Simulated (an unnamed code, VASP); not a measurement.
# Mg4MoSe2 (MoSe2 on Mg): VASP beside the unnamed code

Wanted: the spread between two codes on one cell, functional and k mesh. The structure shown is the end of the VASP relaxation below.

Calculated with the unnamed code; plane waves, with VASP 6.6.1 beside it; single point at PBE with D3(BJ).

### Step 1. Set-up

The cell holds 7 atoms: 4 Mg, 1 Mo and 2 Se. Its edges and angles: a = 3.278 Å, b = 3.278 Å, c = 30.746 Å, α = 90.0°, β = 90.0°, γ = 120.0°. It derives from MoSe2. As first built, before any earlier steps moved the atoms: MoSe2 on 4 layers of Mg, the metal strained to the sheet. Vacuum lies along c.

Coordinates:

```cif
data_structure
_symmetry_space_group_name_H-M 'P 1'
_symmetry_Int_Tables_number 1
_cell_length_a 3.2776
_cell_length_b 3.2776
_cell_length_c 30.7464
_cell_angle_alpha 90.000
_cell_angle_beta 90.000
_cell_angle_gamma 120.000
_cell_volume 286.05
loop_
_atom_site_label
_atom_site_type_symbol
_atom_site_fract_x
_atom_site_fract_y
_atom_site_fract_z
_atom_site_occupancy
Mg1 Mg 0.00000 0.00000 0.26019 1
Mg2 Mg 0.33333 0.66667 0.34355 1
Mg3 Mg 0.00000 0.00000 0.42319 1
Mg4 Mg 0.33333 0.66667 0.50162 1
Mo5 Mo 0.33333 0.66667 0.63125 1
Se6 Se 0.66667 0.33333 0.57508 1
Se7 Se 0.66667 0.33333 0.68581 1
```

### Step 2. VASP: relaxation, PBE with D3(BJ)

This run makes the geometry at which the two programs are then compared.

Lines of VASP's logs that name or quote its potential files are left out.

The input, INCAR:

```
SYSTEM = Mg4MoSe2
PREC = Normal
ENCUT = 330
EDIFF = 1E-05
NELM = 120
ISMEAR = 1
SIGMA = 0.1
LREAL = .FALSE.
ALGO = Fast
GGA = PE
IVDW = 12
NBANDS = 24
LASPH = .TRUE.
LORBIT = 11
LWAVE = .FALSE.
LCHARG = .FALSE.
KPAR = 4
IBRION = 2
NSW = 50
ISIF = 2
EDIFFG = -0.03
POTIM = 0.5
MAXMIX = 40
IDIPOL = 3
LDIPOL = .TRUE.
DIPOL = 0.5 0.5 0.497
```

The input, POSCAR:

```
Mg4MoSe2
1.0
    3.2776430400      0.0000000000      0.0000000000
   -1.6388215200      2.8385221370      0.0000000000
    0.0000000000      0.0000000000     30.7463504090
Mg Mo Se
4 1 2
Selective dynamics
Direct
    0.0000000000      0.0000000000      0.2601934830  F F F
    0.3333333330      0.6666666670      0.3435462850  F F F
    0.0000000000      0.0000000000      0.4236496720  T T T
    0.3333333330      0.6666666670      0.5059313480  T T T
    0.3333333330      0.6666666670      0.6483542200  T T T
    0.6666666670      0.3333333330      0.5937466480  T T T
    0.6666666670      0.3333333330      0.7029617920  T T T
```

The input, KPOINTS:

```
Automatic mesh
0
Gamma
9 9 1
0 0 0
```

The projector-augmented-wave data sets are Mg, Mo_sv and Se (PBE family, release 64).

On the command line:

```bash
> mpirun -np 4 vasp_std
```

Numbers of over 12 decimals in the logs are rounded to 6 here.

The log of the run:

```text
[banner, memory and clock lines left out]
running    4 mpi-ranks, on    1 nodes
 distrk:  each k-point on    1 cores,    4 groups
 distr:  one band on    1 cores,    1 groups

 POSCAR found type information on POSCAR MgMoSe
 POSCAR found :  3 types and       7 ions
 LDA part: xc-table for (Slater+PW92), standard interpolation
 POSCAR, INCAR and KPOINTS ok, starting setup
 FFT: planning ... GRIDC
 FFT: planning ... GRID_SOFT
 FFT: planning ... GRID
 WAVECAR not read
 entering main loop
       N       E                     dE             d eps       ncg     rms          rms(c)
DAV:   1     0.122800702816E+03    0.12280E+03   -0.12855E+04   768   0.767E+02
DAV:   2    -0.139174411179E+02   -0.13672E+03   -0.12842E+03   776   0.173E+02
DAV:   3    -0.261227170284E+02   -0.12205E+02   -0.11998E+02   768   0.463E+01
DAV:   4    -0.264420319354E+02   -0.31931E+00   -0.31722E+00   728   0.774E+00
DAV:   5    -0.264510132559E+02   -0.89813E-02   -0.89552E-02   848   0.118E+00    0.175E+01
RMM:   6    -0.263873320206E+02    0.63681E-01   -0.49839E+00   594   0.113E+01    0.893E+00
RMM:   7    -0.730554941825E+02   -0.46668E+02   -0.34915E+01   804   0.141E+01    0.168E+01
RMM:   8    -0.295578017412E+02    0.43498E+02   -0.84849E+00   704   0.846E+00    0.818E+00
RMM:   9    -0.278890541009E+02    0.16687E+01   -0.61731E-01   603   0.281E+00    0.553E+00
RMM:  10    -0.258778417543E+02    0.20112E+01   -0.48129E-01   616   0.240E+00    0.372E+00
RMM:  11    -0.256533481876E+02    0.22449E+00   -0.29889E-01   650   0.186E+00    0.288E+00
RMM:  12    -0.256198847070E+02    0.33463E-01   -0.51326E-02   724   0.720E-01    0.271E+00
RMM:  13    -0.256269940866E+02   -0.71094E-02   -0.91485E-03   712   0.272E-01    0.277E+00
RMM:  14    -0.253384916966E+02    0.28850E+00   -0.28397E-01   856   0.233E+00    0.736E-01
[...]
RMM:  18    -0.253345838674E+02    0.39384E-03   -0.95842E-04   670   0.112E-01    0.101E-01
RMM:  19    -0.253344227810E+02    0.16109E-03   -0.31536E-04   609   0.567E-02    0.647E-02
RMM:  20    -0.253344401499E+02   -0.17369E-04   -0.14744E-04   549   0.471E-02    0.153E-02
RMM:  21    -0.253344782991E+02   -0.38149E-04   -0.41590E-05   473   0.220E-02    0.119E-02
RMM:  22    -0.253345497692E+02   -0.71470E-04   -0.25481E-05   427   0.178E-02    0.217E-02
RMM:  23    -0.253345782454E+02   -0.28476E-04   -0.11118E-05   390   0.143E-02    0.433E-03
RMM:  24    -0.253346043762E+02   -0.26131E-04   -0.50739E-06   370   0.907E-03    0.354E-03
RMM:  25    -0.253346093914E+02   -0.50153E-05   -0.12074E-06   223   0.462E-03
   1 F= -.27557974E+02 E0= -.27556097E+02  d E =-.275580E+02
[... from here on, the cycles between the ionic steps are left out ...]
   2 F= -.27566019E+02 E0= -.27564057E+02  d E =-.804449E-02
   3 F= -.27566019E+02 E0= -.27564064E+02  d E =-.804454E-02
  25 F= -.27632436E+02 E0= -.27630214E+02  d E =-.188780E-01
  26 F= -.27632684E+02 E0= -.27630370E+02  d E =-.191254E-01
  27 F= -.27636314E+02 E0= -.27634140E+02  d E =-.363086E-02
  28 F= -.27638704E+02 E0= -.27636781E+02  d E =-.602023E-02
  29 F= -.27640112E+02 E0= -.27638239E+02  d E =-.140844E-02
  30 F= -.27640722E+02 E0= -.27638932E+02  d E =-.201775E-02
  31 F= -.27640825E+02 E0= -.27639106E+02  d E =-.103287E-03
  32 F= -.27640941E+02 E0= -.27639196E+02  d E =-.219964E-03
  33 F= -.27640942E+02 E0= -.27639201E+02  d E =-.220402E-03
  34 F= -.27640944E+02 E0= -.27639202E+02  d E =-.222896E-03
  35 F= -.27641134E+02 E0= -.27639387E+02  d E =-.189632E-03
  36 F= -.27641387E+02 E0= -.27639629E+02  d E =-.442255E-03
 curvature:  -3.59 expect dE=-0.325E-03 dE for cont linesearch -0.118E-05
 trial: gam= 0.39866 g(F)=  0.906E-04 g(S)=  0.000E+00 ort = 0.855E-05 (trialstep = 0.212E+01)
 search vector abs. value=  0.133E-03
 bond charge predicted
       N       E                     dE             d eps       ncg     rms          rms(c)
DAV:   1    -0.253370181849E+02    0.14851E-03   -0.14224E-02   632   0.535E-01    0.838E-02
RMM:   2    -0.253370624138E+02   -0.44229E-04   -0.67957E-04   581   0.118E-01    0.126E-02
RMM:   3    -0.253370726374E+02   -0.10224E-04   -0.78428E-05   526   0.422E-02    0.537E-03
RMM:   4    -0.253370745978E+02   -0.19604E-05   -0.12472E-05   345   0.171E-02
  37 F= -.27641487E+02 E0= -.27639760E+02  d E =-.100503E-03
 trial-energy change:   -0.000101  1 .order   -0.000084   -0.000200    0.000031
 step:   1.8337(harm=  1.8337)  dis= 0.00293  next Energy=   -27.641473 (dE=-0.862E-04)
 reached required accuracy - stopping structural energy minimisation
```

From OUTCAR (step 2):

```text
ion  position               nearest neighbor table
   1  0.000  0.000  0.260-   2 3.19   2 3.19   2 3.19
   2  0.333  0.667  0.344-   3 3.11   3 3.11   3 3.11   1 3.19   1 3.19   1 3.19
   3  0.000  0.000  0.424-   2 3.11   2 3.11   2 3.11   4 3.16   4 3.16   4 3.16
   4  0.333  0.667  0.506-   3 3.16   3 3.16   3 3.16
   5  0.333  0.667  0.648-   7 2.53   6 2.53   7 2.53   6 2.53   7 2.53   6 2.53
   6  0.667  0.333  0.594-   5 2.53   5 2.53   5 2.53
   7  0.667  0.333  0.703-   5 2.53   5 2.53   5 2.53

  LATTYP: Found a hexagonal cell.
 ALAT       =     3.2776430400
 C/A-ratio  =     9.3806281019

 Subroutine GETGRP returns: Found  6 space group operations
 (whereof  6 operations were pure point group operations)

The static configuration has the point symmetry C_3v.

 Found     12 irreducible k-points:

   k-points           NKPTS =     12   k-points in BZ     NKDIM =     12   number of bands    NBANDS=     24

   dimension x,y,z NGX =    16 NGY =   16 NGZ =  140
   dimension x,y,z NGXF=    32 NGYF=   32 NGZF=  280

   ENCUT  =  330.0 eV  24.25 Ry    4.92 a.u.   4.85  4.85 45.54*2*pi/ulx,y,z

   NELECT =      34.0000    total number of electrons

 k-points in reciprocal lattice and weights: Automatic mesh
   0.00000000  0.00000000  0.00000000       0.012
   0.11111111  0.00000000  0.00000000       0.074
   0.22222222  0.00000000  0.00000000       0.074
   0.33333333  0.00000000  0.00000000       0.074
   0.44444444  0.00000000  0.00000000       0.074
   0.11111111  0.11111111  0.00000000       0.074
   0.22222222  0.11111111  0.00000000       0.148
   0.33333333  0.11111111  0.00000000       0.148
   0.44444444  0.11111111  0.00000000       0.074
   0.22222222  0.22222222  0.00000000       0.074
   0.33333333  0.22222222  0.00000000       0.148
   0.33333333  0.33333333  0.00000000       0.025

 Edisp (eV)   -2.30421

 dipolmoment           0.000000      0.000000      0.031874 electrons x Angstroem

 average (electrostatic) potential at core
       1 -41.5186       2 -41.2106       3 -41.1446       4 -41.6334       5 -82.0177
       6 -59.0588       7 -58.6408

 E-fermi :   0.6213

 k-point     1 :       0.0000    0.0000    0.0000
  band No.  band energies     occupation
    ...
     13      -2.5977      2.00000
     14      -1.6620      2.00000
     15      -1.6620      2.00000
     16      -1.3455      2.00000
     17      -0.8129      2.00000
     18       1.3077     -0.00000
     19       1.9161     -0.00000
     20       1.9161     -0.00000
     21       2.5321     -0.00000
     22       2.5321     -0.00000
    ...

 k-point     2 :       0.1111    0.0000    0.0000
  band No.  band energies     occupation
    ...
     13      -2.4399      2.00000
     14      -1.9404      2.00000
     15      -1.9141      2.00000
     16      -1.1731      2.00000
     17      -0.7158      2.00000
     18       0.9994     -0.00000
     19       1.8269     -0.00000
     20       1.8711     -0.00000
     21       1.9883     -0.00000
     22       2.5648     -0.00000
    ...

 k-point     3 :       0.2222    0.0000    0.0000
  band No.  band energies     occupation
    ...
     13      -2.5295      2.00000
     14      -2.0971      2.00000
     15      -2.0185      2.00000
     16      -1.3513      2.00000
     17      -0.4008      2.00000
     18       0.6948      0.05694
     19       1.5340     -0.00000
     20       1.6894     -0.00000
     21       2.3699     -0.00000
     22       2.8485      0.00000
    ...

 Edisp (eV)   -2.30441

  Total      -1.52280    -1.52280    -0.34800     0.00000     0.00000     0.00000
  in kB      -8.52917    -8.52917    -1.94913     0.00000     0.00000     0.00000
  external pressure =       -6.34 kB  Pullay stress =        0.00 kB

  energy-cutoff  :      330.00
  volume of cell :      286.05
      direct lattice vectors                 reciprocal lattice vectors
     3.277643040  0.000000000  0.000000000     0.305097287  0.176148001  0.000000000
    -1.638821520  2.838522137  0.000000000     0.000000000  0.352296002  0.000000000
     0.000000000  0.000000000 30.746350409     0.000000000  0.000000000  0.032524185

 POSITION                                       TOTAL-FORCE (eV/Angst)
 -----------------------------------------------------------------------------------
      0.00000      0.00000      8.00000        -0.000000     -0.000000      0.076986
     -0.00000      1.89235     10.56279         0.000000      0.000000     -0.067467
      0.00000      0.00000     13.01144         0.000000      0.000000     -0.003707
     -0.00000      1.89235     15.42311         0.000000     -0.000000     -0.008593
     -0.00000      1.89235     19.40867        -0.000000     -0.000000      0.000331
      1.63882      0.94617     17.68151        -0.000000      0.000000     -0.009853
      1.63882      0.94617     21.08619        -0.000000      0.000000      0.012302
 -----------------------------------------------------------------------------------
    total drift:                                0.000005     -0.000004     -0.003717

  FREE ENERGIE OF THE ION-ELECTRON SYSTEM (eV)
  ---------------------------------------------------
  free  energy   TOTEN  =       -27.6414871656 eV

  energy  without entropy=      -27.6363054885  energy(sigma->0) =      -27.63975994

 reached required accuracy - stopping structural energy minimisation

 vacuum level on the upper side and lower side of the slab         4.781         4.152

 total charge
# of ion       s       p       d       tot
------------------------------------------
    1        0.217   0.103   0.007   0.326
    2        0.211   0.122   0.011   0.345
    3        0.212   0.129   0.012   0.353
    4        0.212   0.113   0.017   0.342
    5        2.261   6.172   3.962  12.395
    6        1.473   2.356   0.074   3.903
    7        1.478   2.322   0.064   3.865
--------------------------------------------------
tot          6.063  11.318   4.148  21.529

[... 3 further parts left out ...]
```

CONTCAR:

```
Mg4MoSe2
   1.00000000000000
     3.2776430400000001    0.0000000000000000    0.0000000000000000
    -1.6388215200000000    2.8385221370000000    0.0000000000000000
     0.0000000000000000    0.0000000000000000   30.7463504090000015
  Mg              Mo              Se
     4     1     2
Selective dynamics
Direct
     0.0000000000000000    0.0000000000000000    0.2601934830000019   F   F   F
     0.3333333329999988    0.6666666670000012    0.3435462850000022   F   F   F
     0.0000000000000000    0.0000000000000000    0.4231863365699237   T   T   T
     0.3333333329999988    0.6666666670000012    0.5016241133341226   T   T   T
     0.3333333329999988    0.6666666670000012    0.6312511627093581   T   T   T
     0.6666666670000012    0.3333333329999988    0.5750767297775574   T   T   T
     0.6666666670000012    0.3333333329999988    0.6858112653845071   T   T   T
```

[end of part 1 of 2]

[Lines on the potential files, build, host, timing and source positions are cut from VASP's logs without a mark.]

[Logs are printed without paths, hosts, clocks, repeated set-up lines and the standing remarks that a program may print on its own settings, such as how far it seeks lower states.]

[Hosts, paths, dates, database ids (printed as entryN), source tags and the programs' standing remarks are cut or masked in the printed files.]
